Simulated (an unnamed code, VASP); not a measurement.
# SnGe in two plane-wave programs, part 3 of 3

Wanted: the spread between two codes on one cell, functional and k mesh. The cell is generated by rule, not measured, and may not be a known phase. The cell is taken from a series of runs on this material, whose earlier steps may have relaxed, scaled, displaced or heated it; both programs get it as it stands.

VASP 6.6.1 and the unnamed code.

So far: The structure; the unnamed code: zone-centre phonons, LDA; VASP: zone-centre phonons, LDA.

## Step 3: VASP: zone-centre phonons, LDA (continued)

Level of this step: LDA; plane waves and PAW (Sn_d, Ge_d); invented cell (VASP).

Numbers of over 12 decimals in the logs are rounded to 6 here.

From OUTCAR (step 3):

```text
ion  position               nearest neighbor table
   1  0.333  0.667  0.250-   3 2.70   3 2.70   3 2.70   4 2.86   4 2.86
   2  0.667  0.333  0.750-   4 2.70   4 2.70   4 2.70   3 2.86   3 2.86
   3  0.667  0.333  0.250-   1 2.70   1 2.70   1 2.70   2 2.86   2 2.86
   4  0.333  0.667  0.750-   2 2.70   2 2.70   2 2.70   1 2.86   1 2.86

  LATTYP: Found a hexagonal cell.
 ALAT       =     4.6708058325
 C/A-ratio  =     1.2256119855

 Subroutine GETGRP returns: Found 24 space group operations
 (whereof 12 operations were pure point group operations)

The static configuration has the point symmetry D_3d.
 The point group associated with its full space group is D_6h.

 Found     95 irreducible k-points:

   k-points           NKPTS =     95   k-points in BZ     NKDIM =     95   number of bands    NBANDS=     34

   dimension x,y,z NGX =    36 NGY =   36 NGZ =   42
   dimension x,y,z NGXF=    72 NGYF=   72 NGZF=   84

   ENCUT  =  500.0 eV  36.75 Ry    6.06 a.u.   8.52  8.52 10.44*2*pi/ulx,y,z

   NELECT =      56.0000    total number of electrons

 k-points in reciprocal lattice and weights: Automatic mesh
   0.00000000  0.00000000  0.00000000       0.001
   0.08333333  0.00000000  0.00000000       0.005
   0.16666667  0.00000000  0.00000000       0.005
   0.25000000  0.00000000  0.00000000       0.005
   0.33333333  0.00000000  0.00000000       0.005
   0.41666667  0.00000000  0.00000000       0.005
   0.50000000  0.00000000  0.00000000       0.003
   0.08333333  0.08333333  0.00000000       0.005
   0.16666667  0.08333333  0.00000000       0.010
[...]
0.33333333  0.25000000  0.50000000       0.010
   0.33333333  0.33333333  0.50000000       0.002

 average (electrostatic) potential at core
       1-101.2893       2-101.2893       3 -74.5335       4 -74.5335

  Total       -0.0000706     -0.0000706      0.0214844     -0.0000000      0.0000000      0.0000000
  in kB       -0.0010460     -0.0010460      0.3182547     -0.0000000      0.0000000      0.0000000
  external PRESSURE =       0.1053876 kB  Pullay stress =       0.0000000 kB

  energy-cutoff  :      500.00
  volume of cell :      108.16
      direct lattice vectors                 reciprocal lattice vectors
     4.670805833  0.000000000  0.000000000     0.214095819  0.123608279  0.000000000
    -2.335402916  4.045036507  0.000000000     0.000000000  0.247216557  0.000000000
     0.000000000  0.000000000  5.724595610     0.000000000  0.000000000  0.174684828

 POSITION                                       TOTAL-FORCE (eV/Angst)
 -----------------------------------------------------------------------------------
      0.00000      2.69669      1.43115        -0.000000     -0.000000     -0.000000
      2.33540      1.34835      4.29345         0.000000      0.000000     -0.000000
      2.33540      1.34835      1.43115         0.000000     -0.000000      0.000000
      0.00000      2.69669      4.29345         0.000000      0.000000     -0.000000
 -----------------------------------------------------------------------------------
    total drift:                               -0.000000     -0.000000     -0.000000

 Eigenvectors and eigenvalues of the dynamical matrix
 ----------------------------------------------------

   1 f  =    5.977122 THz    37.555367 2PiTHz  199.375341 cm-1    24.719381 meV
             X         Y         Z           dx          dy          dz
      0.000000  2.696691  1.431149     0.273420    0.336660   -0.000000
      2.335403  1.348346  4.293447    -0.273420   -0.336660   -0.000000
      2.335403  1.348346  1.431149    -0.352084   -0.433518    0.000000
      0.000000  2.696691  4.293447     0.352084    0.433518    0.000000

   2 f  =    5.977122 THz    37.555367 2PiTHz  199.375341 cm-1    24.719381 meV
             X         Y         Z           dx          dy          dz
      0.000000  2.696691  1.431149    -0.336660    0.273420   -0.000000
      2.335403  1.348346  4.293447     0.336660   -0.273420    0.000000
      2.335403  1.348346  1.431149     0.433518   -0.352084   -0.000000
      0.000000  2.696691  4.293447    -0.433518    0.352084    0.000000

   3 f  =    5.849827 THz    36.755550 2PiTHz  195.129241 cm-1    24.192932 meV
             X         Y         Z           dx          dy          dz
      0.000000  2.696691  1.431149    -0.276231   -0.340128   -0.000000
      2.335403  1.348346  4.293447    -0.276231   -0.340128   -0.000000
      2.335403  1.348346  1.431149     0.349876    0.430808    0.000000
      0.000000  2.696691  4.293447     0.349876    0.430808   -0.000000

   4 f  =    5.849827 THz    36.755550 2PiTHz  195.129241 cm-1    24.192932 meV
             X         Y         Z           dx          dy          dz
      0.000000  2.696691  1.431149    -0.340128    0.276231    0.000000
      2.335403  1.348346  4.293447    -0.340128    0.276231   -0.000000
      2.335403  1.348346  1.431149     0.430808   -0.349876    0.000000
      0.000000  2.696691  4.293447     0.430808   -0.349876    0.000000

   5 f  =    3.438774 THz    21.606453 2PiTHz  114.705147 cm-1    14.221619 meV
             X         Y         Z           dx          dy          dz
      0.000000  2.696691  1.431149     0.000000   -0.000000   -0.438519
      2.335403  1.348346  4.293447     0.000000    0.000000   -0.438519
      2.335403  1.348346  1.431149    -0.000000   -0.000000    0.554708
      0.000000  2.696691  4.293447    -0.000000    0.000000    0.554708

   6 f  =    3.283975 THz    20.633821 2PiTHz  109.541600 cm-1    13.581421 meV
             X         Y         Z           dx          dy          dz
      0.000000  2.696691  1.431149     0.000000    0.000000    0.469949
      2.335403  1.348346  4.293447     0.000000   -0.000000   -0.469949
      2.335403  1.348346  1.431149    -0.000000    0.000000    0.528345
      0.000000  2.696691  4.293447    -0.000000   -0.000000   -0.528345

   7 f  =    1.067720 THz     6.708685 2PiTHz   35.615318 cm-1     4.415735 meV
             X         Y         Z           dx          dy          dz
      0.000000  2.696691  1.431149     0.000000    0.000000    0.528345
      2.335403  1.348346  4.293447    -0.000000   -0.000000   -0.528345
      2.335403  1.348346  1.431149     0.000000    0.000000   -0.469949
      0.000000  2.696691  4.293447    -0.000000   -0.000000    0.469949

   8 f  =    0.986961 THz     6.201258 2PiTHz   32.921469 cm-1     4.081740 meV
             X         Y         Z           dx          dy          dz
      0.000000  2.696691  1.431149    -0.352017   -0.433573    0.000000
      2.335403  1.348346  4.293447     0.352017    0.433573   -0.000000
      2.335403  1.348346  1.431149    -0.273368   -0.336703   -0.000000
      0.000000  2.696691  4.293447     0.273368    0.336703    0.000000

   9 f  =    0.986961 THz     6.201258 2PiTHz   32.921469 cm-1     4.081740 meV
             X         Y         Z           dx          dy          dz
      0.000000  2.696691  1.431149    -0.433573    0.352017   -0.000000
      2.335403  1.348346  4.293447     0.433573   -0.352017    0.000000
      2.335403  1.348346  1.431149    -0.336703    0.273368    0.000000
      0.000000  2.696691  4.293447     0.336703   -0.273368   -0.000000

  10 f/i=    0.017967 THz     0.112887 2PiTHz    0.599301 cm-1     0.074304 meV
             X         Y         Z           dx          dy          dz
      0.000000  2.696691  1.431149     0.000000   -0.000000    0.554708
      2.335403  1.348346  4.293447     0.000000   -0.000000    0.554708
      2.335403  1.348346  1.431149     0.000000   -0.000000    0.438519
      0.000000  2.696691  4.293447     0.000000   -0.000000    0.438519

  11 f/i=    0.026853 THz     0.168723 2PiTHz    0.895721 cm-1     0.111055 meV
             X         Y         Z           dx          dy          dz
      0.000000  2.696691  1.431149    -0.372312    0.411574    0.000000
      2.335403  1.348346  4.293447    -0.372312    0.411574    0.000000
      2.335403  1.348346  1.431149    -0.293944    0.324942    0.000000
      0.000000  2.696691  4.293447    -0.293944    0.324942    0.000000

  12 f/i=    0.026853 THz     0.168723 2PiTHz    0.895721 cm-1     0.111055 meV
             X         Y         Z           dx          dy          dz
      0.000000  2.696691  1.431149    -0.411574   -0.372312   -0.000000
      2.335403  1.348346  4.293447    -0.411574   -0.372312   -0.000000
      2.335403  1.348346  1.431149    -0.324942   -0.293944   -0.000000
      0.000000  2.696691  4.293447    -0.324942   -0.293944   -0.000000

 ELASTIC MODULI CONTR FROM IONIC RELAXATION (kBar)
 Direction    XX          YY          ZZ          XY          YZ          ZX
 --------------------------------------------------------------------------------
 XX        -294.3110    294.3110     -0.0000     -0.0000     -0.0000      0.0000
 YY         294.3110   -294.3110      0.0000     -0.0000      0.0000      0.0000
 ZZ          -0.0000      0.0000     -0.0000      0.0000     -0.0000      0.0000
 XY          -0.0000     -0.0000      0.0000   -294.3110      0.0000      0.0000
 YZ          -0.0000      0.0000     -0.0000      0.0000     -0.0000      0.0000
 ZX           0.0000      0.0000      0.0000      0.0000      0.0000      0.0000
 --------------------------------------------------------------------------------
```

## Step 4: Comparison

Known differences besides the potentials themselves: the cutoff is 420 eV in the unnamed code and 500 eV in VASP; VASP's log shows a relativistic correction to its local exchange, the unnamed code's none. Total energies have different zeros and are not compared.

Both answers:

| quantity | unnamed code | VASP | difference |
| --- | --- | --- | --- |
| optical mode 1 to 2 (cm⁻¹) | 34.5 | 32.9 | +1.6 |
| optical mode 3 (cm⁻¹) | 36.2 | 35.6 | +0.6 |
| optical mode 4 (cm⁻¹) | 107.5 | 109.5 | -1.88 % |
| optical mode 5 (cm⁻¹) | 115.3 | 114.7 | +0.48 % |
| optical mode 6 to 7 (cm⁻¹) | 195.1 | 195.1 | -0.04 % |
| optical mode 8 to 9 (cm⁻¹) | 199.4 | 199.4 | +0.03 % |

Modes are paired by rising frequency, not by their patterns, so a pair may set unlike modes beside each other; they are those without the splitting of longitudinal modes.

## Step 5: Outcome

```yaml
r_m_s_difference_of_the_optical_zone_centre_modes_each_program_s_sorted_by_frequency_zone_centre_phonons_lda: 1.1 cm⁻¹
difference_in_optical_mode_4_zone_centre_phonons_lda: -1.9 %
```

What this shows: The r.m.s. difference of the optical zone-centre modes, each program's sorted by frequency is 1.1 cm⁻¹ (zone-centre phonons, LDA). Among the rows given in per cent, the largest difference of the zone-centre phonons, LDA pair is in optical mode 4, -1.9 %. Such differences can come from data sets, numerical settings and the points named under the comparisons, not from the functional's error against experiment.

Wall times of the underlying runs (DFPT phonons, LDA, SnGe, 4 atoms, k-mesh 12×12×8), on shared hosts:

| program | cutoff | hardware | wall time |
| --- | --- | --- | --- |
| VASP | 500 eV | 2 MPI ranks of AMD EPYC 9R45 (Zen 5) | not given |
| unnamed code | 420 eV | 4 threads of Arm Neoverse V1 | 96 s |

[Lines on the potential files, build, host, timing and source positions are cut from VASP's logs without a mark.]

[Logs are printed without paths, hosts, clocks, repeated set-up lines and the standing remarks that a program may print on its own settings, such as how far it seeks lower states.]

[Hosts, paths, dates, database ids (printed as entryN), source tags and the programs' standing remarks are cut or masked in the printed files.]

[VASP runs that did not converge can be left out without a line of their own.]
